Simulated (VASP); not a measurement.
# AlRh in VASP: relaxation of the atoms with r2SCAN

Aim: the relaxation of the atoms of AlRh with r2SCAN.

Program: VASP 6.6.1. These are calculated values, not measurements. Logs are shortened: lines on timing, memory, paths and dates and some standing lists are left out, and cuts for length are marked.

**1. The structure**

The cell holds a slab with vacuum, 8 atoms: a = 2.978 Å, b = 4.211 Å, c = 20.316 Å, α = 90.00°, β = 90.00°, γ = 90.00°.

The cell was built by a generator and needn't be a form met in nature.

**2. Relaxation of the atoms, r2SCAN**

The input, INCAR:

```
PREC     = Accurate       # precision mode
ENCUT    = 520            # plane-wave cutoff, eV
EDIFF    = 1E-7           # SCF threshold, eV
ISMEAR   = 1              # smearing method
SIGMA    = 0.1            # smearing width, eV
LREAL    = False          # projectors in reciprocal space
LASPH    = True           # aspherical terms in the spheres
NELM     = 120            # most SCF steps
ALGO     = Normal         # electronic algorithm
ISIF     = 2              # what is computed and relaxed
LWAVE    = False          # write WAVECAR
LCHARG   = False          # write CHGCAR
LDIPOL   = True         
IDIPOL   = 3            
DIPOL    = 0.5 0.5 0.500
METAGGA  = R2SCAN         # meta-GGA
LMIXTAU  = True         
IBRION   = 2              # ionic algorithm
NSW      = 90             # ionic steps
EDIFFG   = -0.01          # ionic threshold
KPAR     = 2
```

The input, KPOINTS:

```
regular mesh
0
Gamma
  13 9 1
```

The input, POSCAR:

```
AlRh
1.0
    2.9775200000      0.0000000000      0.0000000000
    0.0000000000      4.2108491200      0.0000000000
    0.0000000000      0.0000000000     20.3162654800
Rh Al
4 4
Direct
    0.0000000000      0.0000000000      0.3445515100
    0.0000000000      0.5000000000      0.4481821900
    0.0000000000      0.0000000000      0.5518178100
    0.0000000000      0.5000000000      0.6554484900
    0.5000000000      0.5000000000      0.3445515100
    0.5000000000      0.0000000000      0.4481821900
    0.5000000000      0.5000000000      0.5518178100
    0.5000000000      0.0000000000      0.6554484900
```

Potentials or basis: VASP PAW PBE potentials, release 64 (Rh_pv, Al).

On the command line:

```sh
> cat potpaw_PBE.64/Rh_pv/POTCAR potpaw_PBE.64/Al/POTCAR > POTCAR
> mpirun -np 2 vasp_std > vasp.out
```

OUTCAR:

```text
PREC = Accurate
   ENCUT = 520
   EDIFF = 1E-7
   ISMEAR = 1
   LREAL = False
   LASPH = True
   NELM = 120
   ISIF = 2
   METAGGA = R2SCAN
   IBRION = 2
   NSW = 90
   EDIFFG = -0.01

 ion  position               nearest neighbor table
   1  0.000  0.000  0.345-   6 2.58   6 2.58   5 2.58   5 2.58   5 2.58   5 2.58   2 2.98   2 2.98

   2  0.000  0.500  0.448-   5 2.58   5 2.58   6 2.58   6 2.58   6 2.58   6 2.58   7 2.58   7 2.58
                             1 2.98   1 2.98   3 2.98   3 2.98
   3  0.000  0.000  0.552-   8 2.58   8 2.58   7 2.58   7 2.58   7 2.58   7 2.58   6 2.58   6 2.58
                             4 2.98   4 2.98   2 2.98   2 2.98
   4  0.000  0.500  0.655-   7 2.58   7 2.58   8 2.58   8 2.58   8 2.58   8 2.58   3 2.98   3 2.98

   5  0.500  0.500  0.345-   2 2.58   2 2.58   1 2.58   1 2.58   1 2.58   1 2.58   6 2.98   6 2.98

   6  0.500  0.000  0.448-   1 2.58   1 2.58   2 2.58   2 2.58   2 2.58   2 2.58   3 2.58   3 2.58
                             5 2.98   5 2.98   7 2.98   7 2.98
   7  0.500  0.500  0.552-   4 2.58   4 2.58   3 2.58   3 2.58   3 2.58   3 2.58   2 2.58   2 2.58
                             8 2.98   8 2.98   6 2.98   6 2.98
   8  0.500  0.000  0.655-   3 2.58   3 2.58   4 2.58   4 2.58   4 2.58   4 2.58   7 2.98   7 2.98

  LATTYP: Found a simple orthorhombic cell.
 ALAT       =     2.9775200000
 B/A-ratio  =     1.4142135468
 C/A-ratio  =     6.8232171337

  Lattice vectors:

 A1 = (   2.9775200000,   0.0000000000,   0.0000000000)
 A2 = (   0.0000000000,   4.2108491200,   0.0000000000)
 A3 = (   0.0000000000,   0.0000000000,  20.3162654800)

Analysis of symmetry for initial positions (statically):
=====================================================================
 Subroutine PRICEL returns:
 Original cell was already a primitive cell.

 Routine SETGRP: Setting up the symmetry group for a
 simple orthorhombic supercell.

 Subroutine GETGRP returns: Found  8 space group operations
 (whereof  4 operations were pure point group operations)
 out of a pool of  8 trial point group operations.

The static configuration has the point symmetry C_2v.
 The point group associated with its full space group is D_2h.

Analysis of symmetry for dynamics (positions and initial velocities):
=====================================================================
 Subroutine PRICEL returns:
 Original cell was already a primitive cell.

[... 167 lines left out ...]
  ext. energy  EPLUGINS =         0.00000000
  ---------------------------------------------------
  free energy    TOTEN  =      -129.59158119 eV

  energy without entropy =     -129.59126513  energy(sigma->0) =     -129.59147584

------------------------ aborting loop because EDIFF is reached ----------------------------------------

  FORCE on cell =-STRESS in cart. coord.  units (eV):
  Direction    XX          YY          ZZ          XY          YZ          ZX
  --------------------------------------------------------------------------------------
  -------------------------------------------------------------------------------------
  Total       -5.5983548     -5.1109831     -2.1000883      0.0000000      0.0000000      0.0000000
  in kB      -35.2129780    -32.1474685    -13.2093029      0.0000000      0.0000000      0.0000000
  external PRESSURE =     -26.8565831 kB  Pullay stress =       0.0000000 kB
[... 107 lines left out ...]
  FREE ENERGIE OF THE ION-ELECTRON SYSTEM (eV)
  ---------------------------------------------------
  free  energy   TOTEN  =      -129.6973862111 eV

  energy  without entropy=     -129.6989892996  energy(sigma->0) =     -129.69792057

 vacuum level on the upper side and lower side of the slab       (xc-potential included)         0.003         0.003

[... ionic steps 4 to 7 ...]

--------------------------------------- Ionic step        8  -------------------------------------------

 number of electron      71.9999980 magnetization

------------------------ aborting loop because EDIFF is reached ----------------------------------------
[... 31 lines left out ...]
  FREE ENERGIE OF THE ION-ELECTRON SYSTEM (eV)
  ---------------------------------------------------
  free  energy   TOTEN  =      -129.7013256868 eV

  energy  without entropy=     -129.7027507197  energy(sigma->0) =     -129.70180070

 dipolmoment           0.000000      0.000000      0.000000 electrons x Angstroem

--------------------------------------- Ionic step        9  -------------------------------------------

 number of electron      71.9999978 magnetization

------------------------ aborting loop because EDIFF is reached ----------------------------------------
[... 37 lines left out ...]
--------------------------------------- Ionic step       10  -------------------------------------------

 number of electron      71.9999978 magnetization

 dipolmoment           0.000000      0.000000     -0.000000 electrons x Angstroem

 Free energy of the ion-electron system (eV)
  ---------------------------------------------------
  ext. energy  EPLUGINS =         0.00000000
  ---------------------------------------------------
  free energy    TOTEN  =      -129.70193714 eV

  energy without entropy =     -129.70355440  energy(sigma->0) =     -129.70247623

 E-fermi :   1.7684     XC(G=0):  -6.5576

 val. band max:        1.7460208801   @ k =   0.0000   0.4444   0.0000
 cond. band min:       1.7730597178   @ k =   0.0000   0.4444   0.0000
 fundamental gap:      0.0270388377
 Fermi energy:         1.7684291380

 k-point     1 :       0.0000    0.0000    0.0000
  band No.  band energies     occupation
      1     -46.0315      2.00000
      2     -46.0133      2.00000
      3     -45.9420      2.00000
      4     -45.9316      2.00000
      5     -45.8854      2.00000
      6     -45.8681      2.00000
[... 1093 lines left out ...]
     42       6.6540      0.00000
     43       7.3896      0.00000

 [... further k-points ...]

------------------------ aborting loop because EDIFF is reached ----------------------------------------

 vacuum level on the upper side and lower side of the slab       (xc-potential included)        -0.053        -0.053

  FORCE on cell =-STRESS in cart. coord.  units (eV):
  Direction    XX          YY          ZZ          XY          YZ          ZX
  --------------------------------------------------------------------------------------
  -------------------------------------------------------------------------------------
  Total       -5.2580815     -4.3951856     -0.0793686      0.0000000      0.0000000      0.0000000
  in kB      -33.0727000    -27.6451887     -0.4992189      0.0000000      0.0000000      0.0000000
  external PRESSURE =     -20.4057025 kB  Pullay stress =       0.0000000 kB
[... 23 lines left out ...]
  FREE ENERGIE OF THE ION-ELECTRON SYSTEM (eV)
  ---------------------------------------------------
  free  energy   TOTEN  =      -129.7019371391 eV

  energy  without entropy=     -129.7035544043  energy(sigma->0) =     -129.70247623

 reached required accuracy - stopping structural energy minimisation

 vacuum level on the upper side and lower side of the slab         6.554         6.554
```

CONTCAR:

```text
AlRh
   1.00000000000000
     2.9775200000000002    0.0000000000000000    0.0000000000000000
     0.0000000000000000    4.2108491199999998    0.0000000000000000
     0.0000000000000000    0.0000000000000000   20.3162654799999984
  Rh              Al
     4     4
Direct
     0.0000000000000000    0.0000000000000000    0.3483761045095976
     0.0000000000000000    0.5000000000000000    0.4500281625234139
     0.0000000000000000    0.0000000000000000    0.5499718374765862
     0.0000000000000000    0.5000000000000000    0.6516238954904026
     0.5000000000000000    0.5000000000000000    0.3431624533008695
     0.5000000000000000    0.0000000000000000    0.4470379254348901
     0.5000000000000000    0.5000000000000000    0.5529620745651098
     0.5000000000000000    0.0000000000000000    0.6568375466991305

  0.00000000E+00  0.00000000E+00  0.00000000E+00
  0.00000000E+00  0.00000000E+00  0.00000000E+00
  0.00000000E+00  0.00000000E+00  0.00000000E+00
  0.00000000E+00  0.00000000E+00  0.00000000E+00
  0.00000000E+00  0.00000000E+00  0.00000000E+00
  0.00000000E+00  0.00000000E+00  0.00000000E+00
  0.00000000E+00  0.00000000E+00  0.00000000E+00
  0.00000000E+00  0.00000000E+00  0.00000000E+00
```

Wall time 1.6 h (2 MPI ranks of Intel Xeon 6975P-C (Granite Rapids), shared host); peak memory 0.57 GiB.

What came out:

- Free energy: -129.7019 eV
- Energy gained by relaxing: 13.8 meV/atom
- Ionic steps: 10
- Largest force after relaxing: 0.009 eV/Å
- Band gap on the k mesh: none (metal or under the smearing width)

Forces in eV/Å, atoms in the order of the input:
```
Rh   0.000  0.000  0.002
Rh   0.000  0.000  0.000
Rh   0.000  0.000  0.000
Rh   0.000  0.000 -0.002
Al   0.000  0.000  0.009
Al   0.000  0.000 -0.008
Al   0.000  0.000  0.008
Al   0.000  0.000 -0.009
```

Step by step:
```
step  energy change (eV)  largest force (eV/Å)  pressure (GPa)
   1              0.0000                0.8408           -2.69
   2             -0.0931                0.3354           -2.45
   3             -0.1058                0.1487           -2.28
   4             -0.1087                0.0606           -2.25
   5             -0.1089                0.0699           -2.24
   6             -0.1097                0.0406           -2.18
   7             -0.1102                0.0243           -2.09
   8             -0.1097                0.0725           -1.93
   9             -0.1103                0.0227           -2.05
  10             -0.1104                0.0087           -2.04
```

Final structure:
```yaml
crystal:
  lattice:
    - [2.97752, 0.00000, 0.00000]
    - [0.00000, 4.21085, 0.00000]
    - [0.00000, 0.00000, 20.31627]
  atoms:
    - { symbol: Rh, position: [0.00000, 0.00000, 0.34838] }
    - { symbol: Rh, position: [0.00000, 0.50000, 0.45003] }
    - { symbol: Rh, position: [0.00000, 0.00000, 0.54997] }
    - { symbol: Rh, position: [0.00000, 0.50000, 0.65162] }
    - { symbol: Al, position: [0.50000, 0.50000, 0.34316] }
    - { symbol: Al, position: [0.50000, 0.00000, 0.44704] }
    - { symbol: Al, position: [0.50000, 0.50000, 0.55296] }
    - { symbol: Al, position: [0.50000, 0.00000, 0.65684] }
```

Caveat: the PAW data sets were made with another functional, which shifts forces and pressure a little.
